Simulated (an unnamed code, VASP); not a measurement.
# Cross-check of AsP between VASP and the unnamed code, part 2 of 2

Aim: how closely do two programs agree when they are given the same cell, functional and k mesh? The cell is taken from a series of runs on this material, whose earlier steps may have relaxed, scaled, displaced or heated it; both programs get it as it stands.

VASP 6.6.1 and the unnamed code.

So far: The structure; the unnamed code: G0W0 gap, PBE.

## Step 3: VASP: G0W0 gap, PBE

Level of this step: G0W0 on PBE; plane waves and PAW (P_GW, As_GW) (VASP).

The same cell, functional and mesh now go to VASP, with its own data sets.

Lines of VASP's logs that name or quote its potential files are left out.

The run reads the wave functions of an earlier VASP run, which isn't shown here.

INCAR reads:

```
SYSTEM = AsP
PREC = Accurate
ENCUT = 300
ISMEAR = 0
SIGMA = 0.01
LREAL = .FALSE.
GGA = PE
NBANDS = 528
ALGO = EVGW0
NELMGW = 1
ENCUTGW = 75
NOMEGA = 64
PRECFOCK = Fast
NBANDSGW = 24
LWAVE = .FALSE.
LCHARG = .FALSE.
```

POSCAR reads:

```
AsP
1.0
    3.4395743765      0.0000000000      0.0000000000
   -1.7197871883      2.9787587883      0.0000000000
    0.0000000000      0.0000000000     34.2000000000
P As
2 2
Direct
    0.3333333333      0.6666666667      0.4578477812
    0.0000000000      0.0000000000      0.5807533802
    0.6666666667      0.3333333333      0.4192466198
    0.6666666667      0.3333333333      0.5422745579
```

KPOINTS reads:

```
Automatic mesh
0
Gamma
6 6 1
0 0 0
```

Potentials, in the order of the species: P_GW and As_GW (PBE family, release 64).

Command:

```
$ mpirun -np 8 vasp_std
```

Numbers of over 12 decimals in the logs are rounded to 6 here.

What it wrote:

```text
[banner, memory and clock lines left out]
running    8 mpi-ranks, on    1 nodes
 distrk:  each k-point on    8 cores,    1 groups
 distr:  one band on    1 cores,    8 groups

 POSCAR found type information on POSCAR P As
 POSCAR found :  2 types and       4 ions
|                                                                             |
|           W    W    AA    RRRRR   N    N  II  N    N   GGGG   !!!           |
|           W    W   A  A   R    R  NN   N  II  NN   N  G    G  !!!           |
|           W    W  A    A  R    R  N N  N  II  N N  N  G       !!!           |
|           W WW W  AAAAAA  RRRRR   N  N N  II  N  N N  G  GGG   !            |
|           WW  WW  A    A  R   R   N   NN  II  N   NN  G    G                |
|           W    W  A    A  R    R  N    N  II  N    N   GGGG   !!!           |
|                                                                             |
|     For optimal performance we recommend to set                             |
|       NCORE = 2 up to number-of-cores-per-socket                            |
|     NCORE specifies how many cores store one orbital (NPAR=cpu/NCORE).      |
|     This setting can greatly improve the performance of VASP for DFT.       |
|     The default, NCORE=1 might be grossly inefficient on modern             |
|     multi-core architectures or massively parallel machines. Do your        |
|     Unfortunately you need to use the default for GW and RPA                |
|     calculations (for HF NCORE is supported but not extensively tested      |
|     yet).                                                                   |
|                                                                             |

|                                                                             |
|           W    W    AA    RRRRR   N    N  II  N    N   GGGG   !!!           |
|           W    W   A  A   R    R  NN   N  II  NN   N  G    G  !!!           |
|           W    W  A    A  R    R  N N  N  II  N N  N  G       !!!           |
|           W WW W  AAAAAA  RRRRR   N  N N  II  N  N N  G  GGG   !            |
|           WW  WW  A    A  R   R   N   NN  II  N   NN  G    G                |
|           W    W  A    A  R    R  N    N  II  N    N   GGGG   !!!           |
|                                                                             |
|     The default for ENCUTGWSOFT is different in this version of VASP.       |
|     please manually set ENCUTGWSOFT =75 in the INCAR file.                  |
|                                                                             |

 LDA part: xc-table for (Slater+PW92), standard interpolation
 found WAVECAR, reading the header
 POSCAR, INCAR and KPOINTS ok, starting setup
 FFT: planning ... GRIDC
 FFT: planning ... GRID_SOFT
 FFT: planning ... GRID
 reading WAVECAR
 the WAVECAR file was read successfully
 initial charge from wavefunction

 The Fermi energy was updated, please check that it is located mid-gap
 values below the HOMO (VB) or above the LUMO (CB) will cause erroneous energies
 E-fermi :  -2.2577

 calculate exact exchange contribution
 the WAVEDER file was read successfully
energies w=
    0.000    0.000    0.291    0.000    0.582    0.000    0.871    0.000
    1.159    0.000    1.444    0.000    1.726    0.000    2.005    0.000
    2.280    0.000    2.552    0.000    2.820    0.000    3.084    0.000
    3.345    0.000    3.602    0.000    3.856    0.000    4.107    0.000
    4.355    0.000    4.601    0.000    4.845    0.000    5.088    0.000
    5.330    0.000    5.572    0.000    5.813    0.000    6.056    0.000
    6.299    0.000    6.545    0.000    6.793    0.000    7.045    0.000
    7.300    0.000    7.561    0.000    7.828    0.000    8.101    0.000
    8.382    0.000    8.672    0.000    8.973    0.000    9.285    0.000
    9.612    0.000    9.953    0.000   10.312    0.000   10.692    0.000
   11.095    0.000   11.524    0.000   11.983    0.000   12.478    0.000
   13.013    0.000   13.596    0.000   14.233    0.000   14.936    0.000
   15.716    0.000   16.588    0.000   17.572    0.000   18.692    0.000
   19.980    0.000   21.478    0.000   23.245    0.000   25.360    0.000
   27.938    0.000   31.148    0.000   35.255    0.000   40.691    0.000
   48.213    0.000   59.290    0.000   77.183    0.000  110.892    0.000
 responsefunction array rank=     560
 LDA part: xc-table for (Slater+PW92), standard interpolation

 allocating   8 responsefunctions rank=   560
 shmem allocating  64 responsefunctions rank=   560
 response function shared by NCSHMEM nodes    1
 Doing            8  frequencies on each core in blocks of           64
NQ=   1    0.0000    0.0000    0.0000,
|.........|.........|.........|.........|.........|.........|.........|.........
 performed        550000 updates of chi_q(r,r)
 total number of BLAS operations       1375.84 Gflops
NQ=   2    0.1667    0.0000    0.0000,
|.........|.........|.........|.........|.........|.........|.........|.........
 performed       1607000 updates of chi_q(r,r)
 total number of BLAS operations       3769.65 Gflops
NQ=   3    0.3333   -0.0000    0.0000,
|.........|.........|.........|.........|.........|.........|.........|.........
 performed       2664000 updates of chi_q(r,r)
 total number of BLAS operations       6039.13 Gflops
NQ=   4    0.5000    0.0000    0.0000,
|.........|.........|.........|.........|.........|.........|.........|.........
 performed       3493000 updates of chi_q(r,r)
 total number of BLAS operations       7684.19 Gflops
NQ=   5    0.1667    0.1667    0.0000,
|.........|.........|.........|.........|.........|.........|.........|.........
 performed       4626000 updates of chi_q(r,r)
 total number of BLAS operations      10221.30 Gflops
NQ=   6    0.3333    0.1667    0.0000,
|.........|.........|.........|.........|.........|.........|.........|.........
 performed       5911000 updates of chi_q(r,r)
 total number of BLAS operations      12843.66 Gflops
NQ=   7    0.3333    0.3333    0.0000,
|.........|.........|.........|.........|.........|.........|.........|.........
 performed       6588000 updates of chi_q(r,r)
 total number of BLAS operations      14219.59 Gflops
 resolving degeneracies of screened two electron integrals

 calculate QP shifts <psi_nk| G(iteration)W_0 |psi_nk>: iteration 1
 entering main loop
```

From OUTCAR (step 3):

```text
ion  position               nearest neighbor table
   1  0.333  0.667  0.458-   3 2.38   3 2.38   3 2.38
   2  0.000  0.000  0.581-   4 2.38   4 2.38   4 2.38
   3  0.667  0.333  0.419-   1 2.38   1 2.38   1 2.38
   4  0.667  0.333  0.542-   2 2.38   2 2.38   2 2.38

  LATTYP: Found a hexagonal cell.
 ALAT       =     3.4395743765
 C/A-ratio  =     9.9430907015

 Subroutine GETGRP returns: Found  6 space group operations
 (whereof  6 operations were pure point group operations)

The static configuration has the point symmetry C_3v.

 Found      7 irreducible k-points:

   k-points           NKPTS =      7   k-points in BZ     NKDIM =     36   number of bands    NBANDS=    528

   dimension x,y,z NGX =    20 NGY =   20 NGZ =  196
   dimension x,y,z NGXF=    40 NGYF=   40 NGZF=  392

   ENCUT  =  300.0 eV  22.05 Ry    4.70 a.u.   4.86  4.86 48.30*2*pi/ulx,y,z

   NELECT =      20.0000    total number of electrons

  energy-cutoff  :      300.00
  volume of cell :      350.40
      direct lattice vectors                 reciprocal lattice vectors
     3.439574376  0.000000000  0.000000000     0.290733646  0.167855149  0.000000000
    -1.719787188  2.978758788  0.000000000     0.000000000  0.335710298  0.000000000
     0.000000000  0.000000000 34.200000000     0.000000000  0.000000000  0.029239766

 k-points in reciprocal lattice and weights: Automatic mesh
   0.00000000  0.00000000  0.00000000       0.028
   0.16666667  0.00000000  0.00000000       0.167
   0.33333333 -0.00000000  0.00000000       0.167
   0.50000000  0.00000000  0.00000000       0.083
   0.16666667  0.16666667  0.00000000       0.167
   0.33333333  0.16666667  0.00000000       0.333
   0.33333333  0.33333333  0.00000000       0.056

 E-fermi :  -2.2577

 QP shifts <psi_nk| G(iteration)W_0 |psi_nk>: iteration 1
 for sc-GW calculations column KS-energies equals QP-energies in previous step
 and V_xc(KS)=  KS-energies - (<T + V_ion + V_H > + <T+V_H+V_ion>^1  + <V_x>^1)
 k-point   1 :       0.0000    0.0000    0.0000
  band No.  KS-energies  QP-energies   sigma(KS)   V_xc(KS)     V^pw_x(r,r')   Z            occupation Imag(sigma)
    ...
      7      -3.6258      -4.0123     -12.7674     -12.2618     -13.7425       0.7645       2.0000       0.0371
      8      -3.1866      -3.5754     -12.7794     -12.2714     -13.7580       0.7653       2.0000       0.0361
      9      -3.1866      -3.5754     -12.7794     -12.2714     -13.7580       0.7653       2.0000       0.0361
     10      -2.6007      -3.0860     -11.1133     -10.4727     -11.8440       0.7575       2.0000       0.0294
     11      -0.7813      -0.0517     -10.3320     -11.2820      -6.7888       0.7681       0.0000      -0.0439
     12      -0.0975       0.6183     -10.5568     -11.4945      -6.8716       0.7634       0.0000      -0.0486
     13       0.1377       0.7970     -10.4715     -11.3641      -6.7077       0.7386       0.0000      -0.0645
     14       0.1377       0.7970     -10.4715     -11.3641      -6.7077       0.7386       0.0000      -0.0645
    ...

 k-point   2 :       0.1667    0.0000    0.0000
  band No.  KS-energies  QP-energies   sigma(KS)   V_xc(KS)     V^pw_x(r,r')   Z            occupation Imag(sigma)
    ...
      7      -4.3520      -4.7765     -12.5774     -12.0174     -13.7639       0.7580       2.0000       0.0431
      8      -4.3223      -4.9289     -11.0885     -10.2674     -12.6172       0.7388       2.0000       0.0671
      9      -3.9029      -4.3284     -12.6030     -12.0424     -13.7805       0.7591       2.0000       0.0420
     10      -2.5784      -3.0456     -11.6468     -11.0301     -12.4636       0.7575       2.0000       0.0312
     11      -0.9673      -0.3865      -9.9801     -10.7472      -6.5808       0.7570       0.0000      -0.0450
     12      -0.4467       0.1284      -9.9456     -10.7042      -6.5080       0.7582       0.0000      -0.0468
     13       0.8434       1.5113     -10.5991     -11.5169      -6.6006       0.7276       0.0000      -0.0864
     14       1.2730       1.8628      -9.4468     -10.2291      -5.5505       0.7540       0.0000      -0.0909
    ...

 k-point   3 :       0.3333   -0.0000    0.0000
  band No.  KS-energies  QP-energies   sigma(KS)   V_xc(KS)     V^pw_x(r,r')   Z            occupation Imag(sigma)
    ...
      7      -5.2935      -5.7651     -12.4658     -11.8348     -14.0363       0.7473       2.0000       0.0567
      8      -4.8393      -5.3113     -12.4969     -11.8660     -14.0492       0.7481       2.0000       0.0550
      9      -4.3046      -4.8217     -11.6538     -10.9552     -13.0499       0.7402       2.0000       0.0536
     10      -3.6378      -4.1194     -11.7215     -11.0751     -12.8967       0.7449       2.0000       0.0454
     11      -1.9369      -1.4707      -9.4774     -10.0822      -6.3914       0.7707       0.0000      -0.0369
     12      -0.9588      -0.4782      -9.7409     -10.3698      -6.4076       0.7642       0.0000      -0.0450
     13       0.4522       0.8816      -9.2038      -9.7713      -5.4273       0.7567       0.0000      -0.0691
     14       1.1326       1.7598     -10.2617     -11.1246      -6.1552       0.7268       0.0000      -0.0969
    ...

 k-point   4 :       0.5000    0.0000    0.0000
  band No.  KS-energies  QP-energies   sigma(KS)   V_xc(KS)     V^pw_x(r,r')   Z            occupation Imag(sigma)
    ...
      7      -5.6507      -6.1380     -12.4403     -11.7849     -14.1612       0.7434       2.0000       0.0635
      8      -5.1956      -5.6828     -12.4716     -11.8174     -14.1720       0.7447       2.0000       0.0616
      9      -5.1771      -5.7129     -11.4703     -10.7388     -13.1105       0.7324       2.0000       0.0690
     10      -4.4822      -4.9985     -11.5821     -10.8810     -13.0496       0.7365       2.0000       0.0618
     11      -1.6412      -1.1769      -9.6828     -10.2873      -6.3926       0.7682       0.0000      -0.0404
     12      -1.2513      -0.7845      -9.4616     -10.0678      -6.1099       0.7700       0.0000      -0.0436
     13      -0.0941       0.3175      -9.3719      -9.9146      -5.8633       0.7586       0.0000      -0.0565
     14       0.4153       0.8353      -9.1735      -9.7298      -5.5548       0.7548       0.0000      -0.0702
    ...

[... 3 further parts left out ...]
```

## Step 4: Differences

Known differences besides the potentials themselves: fixed occupations in the unnamed code, narrow Gaussian smearing in VASP; the unnamed code cuts the interaction across the vacuum, VASP repeats the sheet without a dipole correction; the data sets hold 40 valence electrons in the unnamed code (on its PAW soft_1 files) and 20 in VASP; the cutoff is 420 eV in the unnamed code and 300 eV in VASP; VASP leaves aspherical gradient terms in its spheres out (LASPH is not set), the unnamed code keeps them; the unnamed code integrates over frequency by contour deformation, VASP on a grid of NOMEGA points; the unnamed code's G0W0 levels solve the quasiparticle equation, VASP's are linearised. Total energies have different zeros and are not compared.

The two programs side by side:

| quantity | unnamed code | VASP | difference |
| --- | --- | --- | --- |
| G0W0 gap on the mesh (eV) | 1.42 | 1.57 | -0.16 |
| Kohn-Sham gap under it (eV) | 0.65 | 0.64 | +0.01 |

Where the cell holds vacuum, a pressure given here is an average over it and none of the material.

## Step 5: Summary of results

```
difference in G0W0 gap on the mesh (G0W0 gap, PBE) : -0.16 eV
```

**Reading.** The difference in G0W0 gap on the mesh is -0.16 eV (G0W0 gap, PBE). The data sets hold unlike numbers of valence electrons (40 in the unnamed code and 20 in VASP), so part of the differences may come from the potentials. What causes the difference of the G0W0 gap, PBE pair stays open here. Such differences can come from data sets, numerical settings and the points named under the comparisons, not from the functional's error against experiment.

[Lines on the potential files, build, host, timing and source positions are cut from VASP's logs without a mark.]

[Logs are printed without paths, hosts, clocks, repeated set-up lines and the standing remarks that a program may print on its own settings, such as how far it seeks lower states.]

[Hosts, paths, dates, database ids (printed as entryN), source tags and the programs' standing remarks are cut or masked in the printed files.]

[VASP runs that did not converge can be left out without a line of their own.]
